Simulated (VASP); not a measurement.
All values below come from PBE GGA, VASP's PBE PAW potentials (set 64) (plane waves; VASP).

VASP input:

File POSCAR:
```
CaB6
1
    3.9425049664     0.0000000000     0.0000000000
   -0.0000000000     3.9425049664     0.0000000000
   -0.0000000000    -0.0000000000     3.9425049664
Ca B
1 6
Direct
  0.0000000000   0.0000000000   1.0000000000
  0.8007674106   0.5000000000   0.5000000000
  0.5000000000   0.1992325894   0.5000000000
  0.5000000000   0.8007674106   0.5000000000
  0.1992325894   0.5000000000   0.5000000000
  0.5000000000   0.5000000000   0.8007674106
  0.5000000000   0.5000000000   0.1992325894
```

File KPOINTS:
```
Automatic mesh
0
Gamma
6 6 6
0 0 0
```

### INCAR
```
# general
SYSTEM   =  CaB6
PREC     =  Accurate
ENCUT    =  620
LREAL    =  F
LASPH    =  T

# electronic loop
EDIFF    =  1E-6
NELM     =  100
ALGO     =  Normal

# smearing
ISMEAR   =  0
SIGMA    =  0.05

# functional
GGA      =  PE

# ions
IBRION   =  2
NSW      =  40
ISIF     =  3
EDIFFG   =  -0.02
PSTRESS  =  300

# output
LWAVE    =  F
LCHARG   =  F
```

POTCAR, in this order: Ca_sv B (PBE.64 set). Program: vasp_std.

Q: What does the run give for the energy per atom (σ→0)?

A: 
```yaml
energy per atom (σ→0): -6.311 eV/atom
```

### OSZICAR
```
...
DAV:   9    -0.441757678986E+02    0.49210E-01   -0.17905E-01   960   0.246E+00    0.226E-01
DAV:  10    -0.441761750600E+02   -0.40716E-03   -0.31969E-02  1130   0.941E-01    0.161E-01
DAV:  11    -0.441761789449E+02   -0.38849E-05   -0.14911E-03   906   0.293E-01    0.811E-02
DAV:  12    -0.441761504885E+02    0.28456E-04   -0.25609E-04   982   0.118E-01    0.280E-02
DAV:  13    -0.441761427163E+02    0.77722E-05   -0.16988E-04   966   0.801E-02    0.791E-03
DAV:  14    -0.441761411349E+02    0.15814E-05   -0.13912E-05   968   0.285E-02    0.460E-03
DAV:  15    -0.441761402902E+02    0.84469E-06   -0.15375E-06   770   0.889E-03
   1 F= -.32701808E+02 E0= -.32701342E+02  d E =-.327018E+02
```

The compound is CaB6 in the cab6 structure. It was relaxed first under an external pressure of 30 GPa.
